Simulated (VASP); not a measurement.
VASP runs on KH (a trial cell in the wurtzite structure, space group P6_3mc) share one base input (PBE GGA, plane waves, VASP's PBE PAW potentials (set 64)) and change the settings named in each case.

KPOINTS:
```
Automatic mesh
0
Gamma
6 6 3
0 0 0
```

**INCAR**
```
SYSTEM = KH
PREC = Accurate
ENCUT = 400
EDIFF = 1E-6
NELM = 100
ALGO = Normal
LREAL = .FALSE.
LASPH = .TRUE.
ISMEAR = 0
SIGMA = 0.05
GGA = PE
LWAVE = .FALSE.
LCHARG = .FALSE.
ISIF = 2
```

File POSCAR:
```
KH
1
    4.2796500000     0.0000000000     0.0000000000
   -2.1398250000     3.7062860000     0.0000000000
    0.0000000000     0.0000000000     7.0090790000
K H
2 2
Direct
  0.6666670000   0.3333330000   0.0000000000
  0.3333330000   0.6666670000   0.5000000000
  0.6666670000   0.3333330000   0.6252000000
  0.3333330000   0.6666670000   0.1252000000
```

POTCAR, in this order: K_sv H (PBE.64 set). Program: vasp_std.

```csv
change,E (eV/atom),P (GPa),gap on the mesh (eV),electronic steps
base run,-2.3520,0.72,3.75,14
EDIFF = 1E-2,[?],[?],[?],[?]
EDIFF = 1E-3,-2.3520,0.74,3.74,11
EDIFF = 1E-4,-2.3520,0.72,3.74,13
EDIFF = 1E-5,-2.3520,0.72,3.75,13
EDIFF = 1E-8,-2.3520,0.72,3.75,18
```

Some entries are withheld; supply them.

- EDIFF = 1E-2, E (eV/atom): -2.3510
- EDIFF = 1E-2, P (GPa): 0.65
- EDIFF = 1E-2, gap on the mesh (eV): 3.72
- EDIFF = 1E-2, electronic steps: 9

The structure was generated: KH was put into the wurtzite type (P6_3mc), which need not be its known phase. The cell was not relaxed at this level.
